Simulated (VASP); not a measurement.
# FeSb: structure and properties in VASP, part 2 of 13

Aim: relax FeSb, then compute properties on the relaxed cell. The start is a cell from a database of measured crystal structures.

VASP 6.6.1, plane waves and PAW; the level of theory is named at each step.

Still holding for the runs below: The k-mesh is coarse for a metal. A U on the itinerant d states of such a compound is hard to justify; it moves the bands at the Fermi level and favours large moments.

So far, largest spin moment in the PAW sphere (μB): step 2 (magnetic order: ferromagnetic) 3.21.

The database entry behind the starting cell differs from later determinations by our own check (0.1 to 0.3 % short, probably kX units), so it need not match the best structure at ambient conditions.

## 3. Magnetic order: antiferromagnetic within the cell

This step: PBEsol, DFT+U (Fe d 5 eV), spin-polarised from an antiferromagnetic start; plane waves and PAW (Fe, Sb) (VASP 6.6.1).

Next, a pattern with opposite moments.

INCAR

```
SYSTEM = FeSb
PREC = Accurate
ENCUT = 400
EDIFF = 1E-06
NELM = 100
ISMEAR = 0
SIGMA = 0.05
LREAL = .FALSE.
ALGO = Normal
GGA = PS
NBANDS = 21
ISPIN = 2
MAGMOM = 3 -3 0 0
LDAU = .TRUE.
LDAUTYPE = 2
LDAUL = 2 -1
LDAUU = 5 0
LDAUJ = 0 0
LDAUPRINT = 1
LASPH = .TRUE.
LMAXMIX = 4
LORBIT = 11
LWAVE = .FALSE.
LCHARG = .FALSE.
KPAR = 8
ISIF = 2
```

POSCAR

```
FeSb
1.0
    4.0600000000      0.0000000000      0.0000000000
   -2.0300000000      3.5160631394      0.0000000000
    0.0000000000      0.0000000000      5.1300000000
Fe Sb
2 2
Direct
    0.0000000000      0.0000000000      0.0000000000
    0.0000000000      0.0000000000      0.5000000000
    0.3333333333      0.6666666667      0.2500000000
    0.6666666667      0.3333333333      0.7500000000
```

KPOINTS

```
Automatic mesh
0
Gamma
6 6 5
0 0 0
```

Potentials, in the order of the species: Fe and Sb (PBE family, release 64).

Launch:

```bash
> mpirun -np 8 vasp_std
```

The program printed:

```text
[banner, memory and clock lines left out]
running    8 mpi-ranks, on    1 nodes
 distrk:  each k-point on    1 cores,    8 groups
 distr:  one band on    1 cores,    1 groups

 POSCAR found type information on POSCAR FeSb
 POSCAR found :  2 types and       4 ions
 [... a notice as in an earlier step ...]

 [... a notice as in an earlier step ...]

 LDA part: xc-table for (Slater+PW92), standard interpolation
 POSCAR, INCAR and KPOINTS ok, starting setup
 FFT: planning ... GRIDC
 FFT: planning ... GRID_SOFT
 FFT: planning ... GRID
 WAVECAR not read
 entering main loop
       N       E                     dE             d eps       ncg     rms          rms(c)
DAV:   1     0.150284766852E+03    0.15028E+03   -0.89665E+03  1764   0.978E+02
DAV:   2    -0.111316954838E+02   -0.16142E+03   -0.15567E+03  1764   0.247E+02
DAV:   3    -0.199288767867E+02   -0.87972E+01   -0.84997E+01  2170   0.744E+01
DAV:   4    -0.201549441701E+02   -0.22607E+00   -0.22511E+00  2119   0.112E+01
DAV:   5    -0.201624275879E+02   -0.74834E-02   -0.74820E-02  2394   0.223E+00    0.189E+01
DAV:   6    -0.206051318016E+02   -0.44270E+00   -0.34951E+01  2057   0.120E+02    0.221E+01
DAV:   7    -0.187839599894E+02    0.18212E+01   -0.15031E+01  2033   0.655E+01    0.729E+00
DAV:   8    -0.190820898177E+02   -0.29813E+00   -0.11591E+00  2440   0.877E+00    0.338E+00
DAV:   9    -0.192379995190E+02   -0.15591E+00   -0.34298E-01  2631   0.442E+00    0.114E+00
DAV:  10    -0.192912122642E+02   -0.53213E-01   -0.70963E-02  2761   0.300E+00    0.607E-01
DAV:  11    -0.193079319840E+02   -0.16720E-01   -0.28097E-02  2487   0.174E+00    0.384E-01
DAV:  12    -0.193160948407E+02   -0.81629E-02   -0.22089E-02  2677   0.185E+00    0.178E-01
DAV:  13    -0.193185221257E+02   -0.24273E-02   -0.98972E-03  2631   0.658E-01    0.118E-01
DAV:  14    -0.193192356653E+02   -0.71354E-03   -0.16400E-03  2612   0.276E-01    0.102E-01
DAV:  15    -0.193200860683E+02   -0.85040E-03   -0.30287E-03  2668   0.338E-01    0.809E-02
DAV:  16    -0.193210769020E+02   -0.99083E-03   -0.56647E-03  2811   0.447E-01    0.814E-02
DAV:  17    -0.193213628011E+02   -0.28590E-03   -0.48304E-04  2727   0.132E-01    0.871E-02
DAV:  18    -0.193200031554E+02    0.13596E-02   -0.10015E-02  2811   0.684E-01    0.103E-01
DAV:  19    -0.193185847772E+02    0.14184E-02   -0.92404E-03  2765   0.624E-01    0.149E-01
DAV:  20    -0.193226277588E+02   -0.40430E-02   -0.94085E-02  2762   0.198E+00    0.161E-01
DAV:  21    -0.193265722545E+02   -0.39445E-02   -0.63998E-02  2763   0.165E+00    0.119E-01
DAV:  22    -0.193270203824E+02   -0.44813E-03   -0.10921E-03  1804   0.249E-01    0.990E-02
DAV:  23    -0.193272413204E+02   -0.22094E-03   -0.53848E-04  2964   0.196E-01    0.115E-01
DAV:  24    -0.193277593551E+02   -0.51803E-03   -0.14828E-02  2728   0.855E-01    0.174E-01
DAV:  25    -0.193280116148E+02   -0.25226E-03   -0.11261E-03  2838   0.380E-01    0.130E-01
DAV:  26    -0.193280187341E+02   -0.71193E-05   -0.54556E-04  2981   0.275E-01    0.116E-01
DAV:  27    -0.193281559561E+02   -0.13722E-03   -0.80455E-04  2968   0.260E-01    0.120E-01
DAV:  28    -0.193282553590E+02   -0.99403E-04   -0.46414E-03  2827   0.499E-01    0.119E-01
DAV:  29    -0.193284204222E+02   -0.16506E-03   -0.17807E-03  2785   0.298E-01    0.123E-01
DAV:  30    -0.193281168525E+02    0.30357E-03   -0.90918E-03  2735   0.728E-01    0.798E-02
[...]
DAV:  44    -0.193281420434E+02   -0.21801E-04   -0.28984E-05  2381   0.434E-02    0.505E-02
DAV:  45    -0.193281538523E+02   -0.11809E-04   -0.11795E-05  1603   0.283E-02    0.526E-02
DAV:  46    -0.193281578983E+02   -0.40460E-05   -0.28071E-06  1291   0.118E-02    0.527E-02
DAV:  47    -0.193281564366E+02    0.14616E-05   -0.24339E-07   887   0.656E-03    0.523E-02
DAV:  48    -0.193281659748E+02   -0.95381E-05   -0.55794E-06  1125   0.179E-02    0.481E-02
DAV:  49    -0.193281488367E+02    0.17138E-04   -0.21088E-05  1730   0.455E-02    0.381E-02
DAV:  50    -0.193281455133E+02    0.33234E-05   -0.31816E-06  1335   0.172E-02    0.343E-02
DAV:  51    -0.193281505480E+02   -0.50347E-05   -0.28124E-06   882   0.268E-02    0.324E-02
DAV:  52    -0.193281673086E+02   -0.16761E-04   -0.21018E-05  2125   0.337E-02    0.291E-02
DAV:  53    -0.193281801112E+02   -0.12803E-04   -0.15707E-05  2050   0.271E-02    0.267E-02
DAV:  54    -0.193281749010E+02    0.52102E-05   -0.22762E-06   978   0.160E-02    0.275E-02
DAV:  55    -0.193281749958E+02   -0.94862E-07   -0.29373E-07   882   0.536E-03
   1 F= -.19328175E+02 E0= -.19326296E+02  d E =-.375720E-02  mag=    -0.0000
```

Elapsed: 26 s, on 8 MPI ranks of Intel Xeon 6975P-C (Granite Rapids), shared host; peak memory 1.9 GiB; 2.8 min of CPU time.

From OUTCAR (step 3):

```text
 Found     21 irreducible k-points:

   k-points           NKPTS =     21   k-points in BZ     NKDIM =     21   number of bands    NBANDS=     21

   NELECT =      26.0000    total number of electrons

atom =   1  type =  1  l = 2

 onsite density matrix

spin component  1

  0.9310 -0.0000  0.0000  0.0026  0.0000
 -0.0000  0.9417  0.0000 -0.0000  0.0026
  0.0000  0.0000  0.9010 -0.0000  0.0000
  0.0026 -0.0000 -0.0000  0.9417 -0.0000
  0.0000  0.0026  0.0000 -0.0000  0.9310

spin component  2

  0.2981  0.0000 -0.0000 -0.2074  0.0000
  0.0000  0.1988 -0.0000 -0.0000 -0.2074
 -0.0000 -0.0000  0.7433  0.0000  0.0000
 -0.2074 -0.0000  0.0000  0.1988  0.0000
  0.0000 -0.2074  0.0000  0.0000  0.2981

 occupancies and eigenvectors

  o =  0.0352  v =  0.0000  0.0000  0.0000  0.0000  0.0000  0.6194  0.0008 -0.0000  0.7851  0.0006      0.0000  0.0000  0.0000  0.0000  0.0000  0.0000  0.0000  0.0000  0.0000  0.0000
  o =  0.0352  v =  0.0000  0.0000  0.0000  0.0000  0.0000 -0.0006  0.7851 -0.0000 -0.0008  0.6194      0.0000  0.0000  0.0000  0.0000  0.0000  0.0000  0.0000  0.0000  0.0000  0.0000
  o =  0.4617  v =  0.0000  0.0000  0.0000  0.0000  0.0000  0.7851 -0.0001 -0.0000 -0.6194  0.0001      0.0000  0.0000  0.0000  0.0000  0.0000  0.0000  0.0000  0.0000  0.0000  0.0000
  o =  0.4617  v =  0.0000  0.0000  0.0000  0.0000  0.0000 -0.0001 -0.6194 -0.0000  0.0001  0.7851      0.0000  0.0000  0.0000  0.0000  0.0000  0.0000  0.0000  0.0000  0.0000  0.0000
  o =  0.7433  v =  0.0000  0.0000  0.0000  0.0000  0.0000  0.0000  0.0000 -1.0000 -0.0000 -0.0000      0.0000  0.0000  0.0000  0.0000  0.0000  0.0000  0.0000  0.0000  0.0000  0.0000
  o =  0.9010  v =  0.0000 -0.0000 -1.0000 -0.0000  0.0000  0.0000  0.0000  0.0000  0.0000  0.0000      0.0000  0.0000  0.0000  0.0000  0.0000  0.0000  0.0000  0.0000  0.0000  0.0000
  o =  0.9304  v =  0.9741  0.0001 -0.0000 -0.2262 -0.0004  0.0000  0.0000  0.0000  0.0000  0.0000      0.0000  0.0000  0.0000  0.0000  0.0000  0.0000  0.0000  0.0000  0.0000  0.0000
  o =  0.9304  v = -0.0004  0.2262 -0.0000  0.0001 -0.9741  0.0000  0.0000  0.0000  0.0000  0.0000      0.0000  0.0000  0.0000  0.0000  0.0000  0.0000  0.0000  0.0000  0.0000  0.0000
  o =  0.9423  v =  0.2262  0.0000  0.0000  0.9741  0.0000  0.0000  0.0000  0.0000  0.0000  0.0000      0.0000  0.0000  0.0000  0.0000  0.0000  0.0000  0.0000  0.0000  0.0000  0.0000
  o =  0.9423  v =  0.0000 -0.9741 -0.0000  0.0000 -0.2262  0.0000  0.0000  0.0000  0.0000  0.0000      0.0000  0.0000  0.0000  0.0000  0.0000  0.0000  0.0000  0.0000  0.0000  0.0000

atom =   2  type =  1  l = 2

 onsite density matrix

spin component  1

  0.2981  0.0000  0.0000  0.2074  0.0000
  0.0000  0.1988  0.0000 -0.0000  0.2074
  0.0000  0.0000  0.7433  0.0000  0.0000
  0.2074 -0.0000  0.0000  0.1988 -0.0000
  0.0000  0.2074  0.0000 -0.0000  0.2981

spin component  2

  0.9310  0.0000  0.0000 -0.0026  0.0000
  0.0000  0.9417 -0.0000 -0.0000 -0.0026
  0.0000 -0.0000  0.9010  0.0000  0.0000
 -0.0026 -0.0000  0.0000  0.9417  0.0000
  0.0000 -0.0026  0.0000  0.0000  0.9310

 occupancies and eigenvectors

  o =  0.0352  v = -0.6194  0.0011  0.0000  0.7851 -0.0008  0.0000  0.0000  0.0000  0.0000  0.0000      0.0000  0.0000  0.0000  0.0000  0.0000  0.0000  0.0000  0.0000  0.0000  0.0000
  o =  0.0352  v =  0.0008  0.7851  0.0000 -0.0011 -0.6194  0.0000  0.0000  0.0000  0.0000  0.0000      0.0000  0.0000  0.0000  0.0000  0.0000  0.0000  0.0000  0.0000  0.0000  0.0000
  o =  0.4617  v =  0.7851  0.0001 -0.0000  0.6194  0.0001  0.0000  0.0000  0.0000  0.0000  0.0000      0.0000  0.0000  0.0000  0.0000  0.0000  0.0000  0.0000  0.0000  0.0000  0.0000
  o =  0.4617  v =  0.0001 -0.6194  0.0000  0.0001 -0.7851  0.0000  0.0000  0.0000  0.0000  0.0000      0.0000  0.0000  0.0000  0.0000  0.0000  0.0000  0.0000  0.0000  0.0000  0.0000
  o =  0.7433  v =  0.0000  0.0000  1.0000  0.0000  0.0000  0.0000  0.0000  0.0000  0.0000  0.0000      0.0000  0.0000  0.0000  0.0000  0.0000  0.0000  0.0000  0.0000  0.0000  0.0000
  o =  0.9010  v =  0.0000  0.0000  0.0000  0.0000  0.0000 -0.0000 -0.0000  1.0000 -0.0000 -0.0000      0.0000  0.0000  0.0000  0.0000  0.0000  0.0000  0.0000  0.0000  0.0000  0.0000
  o =  0.9304  v =  0.0000  0.0000  0.0000  0.0000  0.0000  0.9741 -0.0001 -0.0000  0.2262 -0.0003      0.0000  0.0000  0.0000  0.0000  0.0000  0.0000  0.0000  0.0000  0.0000  0.0000
  o =  0.9304  v =  0.0000  0.0000  0.0000  0.0000  0.0000 -0.0003 -0.2262 -0.0000 -0.0001 -0.9741      0.0000  0.0000  0.0000  0.0000  0.0000  0.0000  0.0000  0.0000  0.0000  0.0000
  o =  0.9423  v =  0.0000  0.0000  0.0000  0.0000  0.0000 -0.2262  0.0000  0.0000  0.9741 -0.0000      0.0000  0.0000  0.0000  0.0000  0.0000  0.0000  0.0000  0.0000  0.0000  0.0000
  o =  0.9423  v =  0.0000  0.0000  0.0000  0.0000  0.0000  0.0000  0.9741 -0.0000 -0.0000 -0.2262      0.0000  0.0000  0.0000  0.0000  0.0000  0.0000  0.0000  0.0000  0.0000  0.0000

 E-fermi :   8.2141

 spin component 1
 k-point     1 :       0.0000    0.0000    0.0000
  band No.  band energies     occupation
    ...
      6       3.1874      1.00000
      7       3.1874      1.00000
      8       3.8753      1.00000
      9       6.5651      1.00000
     10       6.5651      1.00000
     11       8.3778      0.00000
     12       8.5913      0.00000
     13       8.5913      0.00000
     14      10.1916      0.00000
     15      10.1916      0.00000
    ...

 k-point     2 :       0.1667    0.0000    0.0000
  band No.  band energies     occupation
    ...
      8       3.8395      1.00000
      9       5.6835      1.00000
     10       6.3485      1.00000
     11       7.1550      1.00000
     12       7.9702      1.00000
     13       8.3033      0.00582
     14       9.8461      0.00000
     15      10.1836      0.00000
     16      10.5408      0.00000
     17      11.5846      0.00000
    ...

 k-point     3 :       0.3333    0.0000    0.0000
  band No.  band energies     occupation
    ...
      9       4.6300      1.00000
     10       5.6952      1.00000
     11       6.0741      1.00000
     12       7.5824      1.00000
     13       7.6111      1.00000
     14       8.5203      0.00000
     15       9.8578      0.00000
     16      10.3016      0.00000
     17      10.5342      0.00000
     18      12.5711      0.00000
    ...

 k-point     4 :       0.5000   -0.0000    0.0000
  band No.  band energies     occupation
    ...
     10       5.2900      1.00000
     11       5.3804      1.00000
     12       6.3246      1.00000
     13       7.5218      1.00000
     14       8.0627      0.99999
     15       9.6373      0.00000
     16      10.1330      0.00000
     17      10.1976      0.00000
     18      12.9537      0.00000
     19      12.9739      0.00000
    ...

  Total        3.3024125      3.3024125      3.4825561      0.0000000     -0.0000000      0.0000000
  in kB       72.2506628     72.2506628     76.1918708      0.0000000     -0.0000000      0.0000000
  external PRESSURE =      73.5643988 kB  Pullay stress =       0.0000000 kB

 POSITION                                       TOTAL-FORCE (eV/Angst)
 -----------------------------------------------------------------------------------
      0.00000      0.00000      0.00000         0.000000      0.000000      0.000000
      0.00000      0.00000      2.56500         0.000000      0.000000      0.000000
     -0.00000      2.34404      1.28250         0.000000     -0.000000     -0.000000
      2.03000      1.17202      3.84750        -0.000000      0.000000      0.000000
 -----------------------------------------------------------------------------------
    total drift:                                0.000000      0.000000      0.000000

  FREE ENERGIE OF THE ION-ELECTRON SYSTEM (eV)
  ---------------------------------------------------
  free  energy   TOTEN  =       -19.3281749958 eV

  energy  without entropy=      -19.3244177919  energy(sigma->0) =      -19.32629639

 total charge
# of ion       s       p       d       tot
------------------------------------------
    1        0.409   0.466   6.356   7.231
    2        0.409   0.466   6.356   7.231
    3        1.140   1.307   0.059   2.506
    4        1.140   1.307   0.059   2.506
--------------------------------------------------
tot          3.098   3.546  12.830  19.474

 magnetization (x)
# of ion       s       p       d       tot
------------------------------------------
    1        0.025   0.039   2.905   2.968
    2       -0.025  -0.039  -2.905  -2.968
    3        0.000   0.000   0.000   0.000
    4        0.000   0.000   0.000   0.000
--------------------------------------------------
tot         -0.000   0.000  -0.000  -0.000

[... 8 parts as in an earlier step ...]

[... 4 further parts left out ...]
```

At this level the cell is under a pressure of 7.4 GPa, so at these settings it is away from equilibrium.

Numbers from this step:

- SCF cycles: 55
- bands: 21
- free energy (TOTEN): -19.33 eV
- energy at zero smearing: -19.33 eV
- Fermi energy: 8.214 eV
- pressure: 7.356 GPa

Spin moment in the PAW sphere by atom:

```csv
atom,spin moment in the PAW sphere (μB)
Fe1,2.97
Fe2,-2.97
Sb3,0.00
Sb4,0.00
```

The energy lies +62.5 meV an atom from the first pattern. The run ends antiferromagnetic with a largest moment of 2.97 μB, and the mesh shows no gap.

(Continued in part 3 of 13.)

[Lines on the potential files, build, host, timing and source positions are cut from VASP's logs without a mark.]

[Logs are printed without paths, hosts, clocks, repeated set-up lines and the standing remarks that a program may print on its own settings, such as how far it seeks lower states.]

[Hosts, paths, dates, database ids (printed as entryN), source tags and the programs' standing remarks are cut or masked in the printed files.]

[A measured line is paired with the nearest computed mode of its activity, which favours agreement.]

[In band tables of VASP the shares of atoms and orbitals are scaled to a sum of 1 inside the atoms' spheres.]
